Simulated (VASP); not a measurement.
All values below come from HSE06 screened hybrid, VASP's PBE PAW potentials (set 64) (plane waves; VASP 6.6.1).

The input files of a VASP run:

KPOINTS:
```
Automatic mesh
0
Gamma
1 1 1
0 0 0
```

### INCAR
```
SYSTEM = Ga31As31
PREC = Normal
ENCUT = 400
EDIFF = 1E-5
NELM = 50
ALGO = Normal
LREAL = Auto
LASPH = .TRUE.
ISMEAR = 0
SIGMA = 0.05
GGA = PE
LMAXMIX = 4
LWAVE = .FALSE.
LCHARG = .FALSE.
NELMIN = 4
ISYM = 0
NELECT = 250.0
ISPIN = 2
NUPDOWN = 2
MAGMOM = 62*0.0323
LORBIT = 10
HFSCREEN = 0.2
AEXX = 0.25
LHFCALC = .TRUE.
PRECFOCK = Fast
ISIF = 0
```

### POSCAR
```
Ga31As31
1
   11.5222104216     0.0000000000     0.0000000000
    0.0000000000    11.5222104216     0.0000000000
    0.0000000000     0.0000000000    11.5222104216
Ga As
31 31
Direct
  0.4994732929   0.0008399446   0.0009197037
  0.7489166586   0.2511231125   0.9981708523
  0.7488229081   0.9980538445   0.2512194441
  0.0007942433   0.9992236095   0.9992142132
  0.2519901159   0.2501598785   0.0015080222
  0.4998276038   0.5001129480   0.9983085475
  0.7498076023   0.7481163241   0.0014886365
  0.2518806365   0.0014142391   0.2501973258
  0.5034204041   0.2531392428   0.2529727714
  0.7472809056   0.4969398925   0.2527292378
  0.4998587361   0.9982862484   0.5001980169
  0.7470490463   0.2530218188   0.4966406867
  0.7498854701   0.0014215816   0.7481878016
  0.9991661176   0.5005700753   0.0008620772
  0.2511113263   0.7489518222   0.9989167355
  0.0018582683   0.2510870308   0.2512236594
  0.2539111182   0.5058412864   0.2557293638
  0.4942145920   0.7458157456   0.2559239748
  0.9991923806   0.0007799582   0.5005610044
  0.2540426508   0.2558685313   0.5055299879
  0.7440318674   0.7457525071   0.5057960792
  0.2511941716   0.9988412545   0.7488068107
  0.4945229999   0.2557798799   0.7461175020
  0.7441675270   0.5058470990   0.7459750160
  0.9984470503   0.7480990904   0.2502207092
  0.0018465371   0.5000836722   0.5002228537
  0.2552466737   0.7447232335   0.4948194922
  0.9984722543   0.2501245233   0.7480293259
  0.2549847579   0.4949412401   0.7450664876
  0.5052149034   0.7447339901   0.7448659082
  0.0011514165   0.7488836947   0.7488653449
  0.6257551011   0.1262776997   0.1263775359
  0.8737963805   0.3742382658   0.1263921889
  0.8737220784   0.1262589422   0.3744034440
  0.1253088697   0.1254249316   0.1254481256
  0.3761770529   0.3780246724   0.1282801633
  0.6220341515   0.6236929795   0.1282607849
  0.8745665138   0.8746739228   0.1254434651
  0.3763363971   0.1283160272   0.3778853161
  0.8717042555   0.6236576078   0.3780590330
  0.6222277198   0.1282474702   0.6237395986
  0.8716345900   0.3780210418   0.6237517130
  0.8746081538   0.1254054367   0.8747098188
  0.1249513977   0.6249534904   0.1254245585
  0.3750950682   0.8749463008   0.1254907250
  0.1267795704   0.3754824469   0.3754516040
  0.3862001367   0.6134014609   0.3862452837
  0.6244216294   0.8730272318   0.3756659422
  0.1250552642   0.1254293673   0.6249243237
  0.3859895746   0.3861534999   0.6142486946
  0.6135593809   0.6132578677   0.6137762792
  0.8744934270   0.8748822540   0.6249547615
  0.3750979642   0.1253978817   0.8750111004
  0.6245865029   0.3755417718   0.8733719423
  0.8745661960   0.6249223468   0.8750068223
  0.1245921542   0.8753183191   0.3754459735
  0.1267554313   0.6249616567   0.6250145829
  0.3751001929   0.8731646350   0.6249398209
  0.1244981665   0.3753032356   0.8754631857
  0.3750038018   0.6249667215   0.8733921599
  0.6245406175   0.8753922275   0.8754281076
  0.1254940229   0.8745329673   0.8745203528
```

POTCAR, in this order: Ga As (PBE.64 set). Program: vasp_gam. Read from the step before: WAVECAR.

Output

**OUTCAR**
```
 ion  position               nearest neighbor table
   1  0.499  0.001  0.001-  53 2.49  45 2.49  61 2.50  32 2.51
   2  0.749  0.251  0.998-  54 2.48  43 2.49  32 2.50  33 2.50
   3  0.749  0.998  0.251-  48 2.49  38 2.49  32 2.50  34 2.50
   4  0.001  0.999  0.999-  62 2.49  43 2.51  35 2.51  38 2.51
   5  0.252  0.250  0.002-  53 2.49  35 2.50  59 2.52  36 2.52
   6  0.500  0.500  0.998-  54 2.49  60 2.49  36 2.50  37 2.50
   7  0.750  0.748  0.001-  55 2.49  38 2.50  61 2.52  37 2.52
   8  0.252  0.001  0.250-  45 2.49  35 2.50  56 2.52  39 2.52
   9  0.503  0.253  0.253-  32 2.50  39 2.51  36 2.51
  10  0.747  0.497  0.253-  33 2.50  37 2.50  40 2.50
  11  0.500  0.998  0.500-  48 2.49  58 2.49  39 2.50  41 2.50
  12  0.747  0.253  0.497-  34 2.50  41 2.51  42 2.51
  13  0.750  0.001  0.748-  52 2.49  43 2.50  61 2.52  41 2.52
  14  0.999  0.501  0.001-  44 2.49  55 2.49  59 2.50  33 2.51
  15  0.251  0.749  0.999-  60 2.48  62 2.50  45 2.51  44 2.51
  16  0.002  0.251  0.251-  46 2.48  35 2.49  33 2.50  34 2.50
  17  0.254  0.506  0.256-  47 2.47  46 2.51  36 2.51  44 2.52
  18  0.494  0.746  0.256-  47 2.48  48 2.51  37 2.51  45 2.52
  19  0.999  0.001  0.501-  49 2.49  52 2.49  56 2.50  34 2.51
  20  0.254  0.256  0.506-  50 2.48  46 2.51  39 2.51  49 2.52
  21  0.744  0.746  0.506-  51 2.48  48 2.51  40 2.51  52 2.52
  22  0.251  0.999  0.749-  58 2.48  62 2.50  49 2.51  53 2.51
  23  0.495  0.256  0.746-  50 2.48  54 2.51  41 2.51  53 2.52
  24  0.744  0.506  0.746-  51 2.47  54 2.51  42 2.51  55 2.52
  25  0.998  0.748  0.250-  44 2.49  38 2.50  56 2.52  40 2.52
  26  0.002  0.500  0.500-  46 2.49  57 2.49  42 2.50  40 2.50
  27  0.255  0.745  0.495-  47 2.48  58 2.52  57 2.52  56 2.53
  28  0.998  0.250  0.748-  49 2.49  43 2.50  59 2.52  42 2.52
  29  0.255  0.495  0.745-  50 2.47  57 2.52  60 2.52  59 2.53
  30  0.505  0.745  0.745-  51 2.48  58 2.52  60 2.52  61 2.53
  31  0.001  0.749  0.749-  57 2.48  62 2.50  52 2.51  55 2.51
  32  0.626  0.126  0.126-   9 2.50   3 2.50   2 2.50   1 2.51
  33  0.874  0.374  0.126-  10 2.50  16 2.50   2 2.50  14 2.51
  34  0.874  0.126  0.374-  12 2.50  16 2.50   3 2.50  19 2.51
  35  0.125  0.125  0.125-  16 2.49   8 2.50   5 2.50   4 2.51
  36  0.376  0.378  0.128-   6 2.50   9 2.51  17 2.51   5 2.52
  37  0.622  0.624  0.128-   6 2.50  10 2.50  18 2.51   7 2.52
  38  0.875  0.875  0.125-   3 2.49  25 2.50   7 2.50   4 2.51
  39  0.376  0.128  0.378-  11 2.50   9 2.51  20 2.51   8 2.52
...
```

### OSZICAR
```
       N       E                     dE             d eps       ncg     rms          rms(c)
DAV:   1    -0.293315646539E+03   -0.29332E+03   -0.21035E+01   636   0.124E+01    0.131E+01
DAV:   2    -0.293465253158E+03   -0.14961E+00   -0.64964E-01   678   0.137E+00    0.875E+00
DAV:   3    -0.293438611124E+03    0.26642E-01   -0.78569E-02   720   0.479E-01    0.517E+00
DAV:   4    -0.293418043169E+03    0.20568E-01   -0.54752E-02   708   0.407E-01    0.293E+00
DAV:   5    -0.293411641940E+03    0.64012E-02   -0.24357E-02   702   0.253E-01    0.162E+00
DAV:   6    -0.293409495941E+03    0.21460E-02   -0.32181E-03   711   0.961E-02    0.924E-01
DAV:   7    -0.293408515740E+03    0.98020E-03   -0.65366E-04   717   0.448E-02    0.518E-01
DAV:   8    -0.293408208251E+03    0.30749E-03   -0.37348E-04   693   0.324E-02    0.280E-01
DAV:   9    -0.293408138300E+03    0.69951E-04   -0.11939E-04   702   0.186E-02    0.150E-01
DAV:  10    -0.293408123357E+03    0.14943E-04   -0.22806E-05   465   0.949E-03    0.829E-02
DAV:  11    -0.293408124008E+03   -0.65122E-06   -0.12046E-05   393   0.687E-03
   1 F= -.29340812E+03 E0= -.29340810E+03  d E =-.443571E-04  mag=     2.0000
```

OUTCAR:
```
------------------------ aborting loop because EDIFF is reached ----------------------------------------
  volume of cell :     1529.70
      direct lattice vectors                 reciprocal lattice vectors
    11.522210422  0.000000000  0.000000000     0.086788903  0.000000000  0.000000000
     0.000000000 11.522210422  0.000000000     0.000000000  0.086788903  0.000000000
     0.000000000  0.000000000 11.522210422     0.000000000  0.000000000  0.086788903
  FREE ENERGIE OF THE ION-ELECTRON SYSTEM (eV)
  ---------------------------------------------------
  free  energy   TOTEN  =      -293.4081240080 eV

  energy  without entropy=     -293.4080796509  energy(sigma->0) =     -293.40810183

  exchange ACFDT corr.  =         0.00000000  see jH, gK, PRB 81, 115126

 total charge

# of ion       s       p       d       tot
------------------------------------------
    1        1.108   1.168   0.134   2.410
    2        1.109   1.179   0.135   2.424
    3        1.107   1.179   0.135   2.420
    4        1.114   1.167   0.132   2.412
    5        1.107   1.162   0.130   2.399
    6        1.112   1.186   0.135   2.433
    7        1.107   1.161   0.131   2.398
    8        1.107   1.159   0.131   2.398
    9        1.150   0.983   0.097   2.230
   10        1.147   0.983   0.097   2.228
   11        1.112   1.185   0.135   2.432
   12        1.150   0.984   0.097   2.231
   13        1.107   1.160   0.131   2.398
   14        1.106   1.172   0.135   2.413
   15        1.108   1.176   0.135   2.418
   16        1.109   1.180   0.135   2.424
   17        1.107   1.174   0.132   2.414
   18        1.114   1.157   0.132   2.403
   19        1.108   1.168   0.134   2.409
   20        1.112   1.163   0.131   2.407
   21        1.114   1.156   0.132   2.402
   22        1.105   1.178   0.134   2.417
   23        1.111   1.165   0.131   2.408
   24        1.107   1.174   0.132   2.414
   25        1.107   1.161   0.131   2.398
   26        1.112   1.185   0.135   2.432
   27        1.106   1.157   0.130   2.393
   28        1.107   1.162   0.130   2.399
   29        1.104   1.163   0.129   2.396
   30        1.105   1.157   0.130   2.393
   31        1.107   1.176   0.135   2.418
   32        1.227   1.607   0.026   2.860
   33        1.227   1.609   0.026   2.862
   34        1.227   1.607   0.026   2.860
   35        1.226   1.617   0.026   2.869
   36        1.230   1.598   0.026   2.854
   37        1.231   1.598   0.026   2.855
   38        1.225   1.619   0.026   2.869
   39        1.231   1.598   0.026   2.855
   40        1.231   1.597   0.026   2.855
   41        1.231   1.598   0.026   2.855
   42        1.230   1.598   0.026   2.853
   43        1.226   1.618   0.026   2.869
   44        1.223   1.617   0.026   2.866
   45        1.226   1.612   0.026   2.863
   46        1.233   1.615   0.025   2.874
   47        1.273   1.521   0.024   2.818
   48        1.234   1.613   0.025   2.872
   49        1.226   1.609   0.026   2.861
   50        1.268   1.508   0.025   2.801
   51        1.273   1.519   0.024   2.817
   52        1.226   1.611   0.026   2.863
   53        1.226   1.610   0.026   2.861
   54        1.233   1.615   0.025   2.874
   55        1.223   1.617   0.026   2.865
   56        1.235   1.590   0.025   2.850
   57        1.225   1.617   0.025   2.868
   58        1.224   1.618   0.025   2.867
   59        1.237   1.586   0.025   2.848
   60        1.225   1.617   0.025   2.868
   61        1.236   1.590   0.025   2.850
   62        1.233   1.616   0.025   2.874
--------------------------------------------------
tot         72.708  85.247   4.794 162.748

 magnetization (x)

# of ion       s       p       d       tot
------------------------------------------
    1       -0.002   0.006   0.003   0.007
    2        0.027   0.003   0.000   0.031
    3        0.023   0.006   0.001   0.031
    4        0.029   0.001   0.000   0.031
    5        0.001  -0.001   0.002   0.002
    6        0.033   0.002  -0.000   0.035
    7        0.002  -0.000   0.001   0.002
    8        0.003   0.000   0.001   0.003
    9        0.001   0.011   0.000   0.012
   10        0.008   0.018   0.000   0.027
   11        0.033   0.002  -0.000   0.035
   12        0.000   0.010   0.000   0.010
   13        0.003   0.000   0.001   0.003
   14       -0.001   0.000   0.001   0.001
   15        0.021   0.001   0.000   0.021
   16        0.027   0.003   0.000   0.031
   17        0.018   0.000   0.002   0.020
   18        0.021   0.022   0.003   0.046
   19       -0.002   0.007   0.003   0.008
   20        0.022   0.018   0.005   0.044
   21        0.021   0.024   0.003   0.048
   22        0.017  -0.001   0.001   0.018
   23        0.021   0.016   0.004   0.041
...
```
(Selected blocks of OUTCAR.)

The cell is charged, with a uniform compensating background. The supercell is sampled at Γ alone, which is coarse: total energies, pressure and levels can be off, energies of defects by several tenths of an eV.

The cell is a supercell with a defect, built from GaAs (zinc blende): vac_Ga-vac_As (a neighbouring pair of vacancies), charge -2. The total moment was held at 2 μB (NUPDOWN = 2), a triplet. Its highest filled spin-up level (2.71 eV) lies above the lowest empty spin-down level (2.04 eV), so this is a constrained state and probably not the ground state. The cell's shape comes from a PBE relaxation.
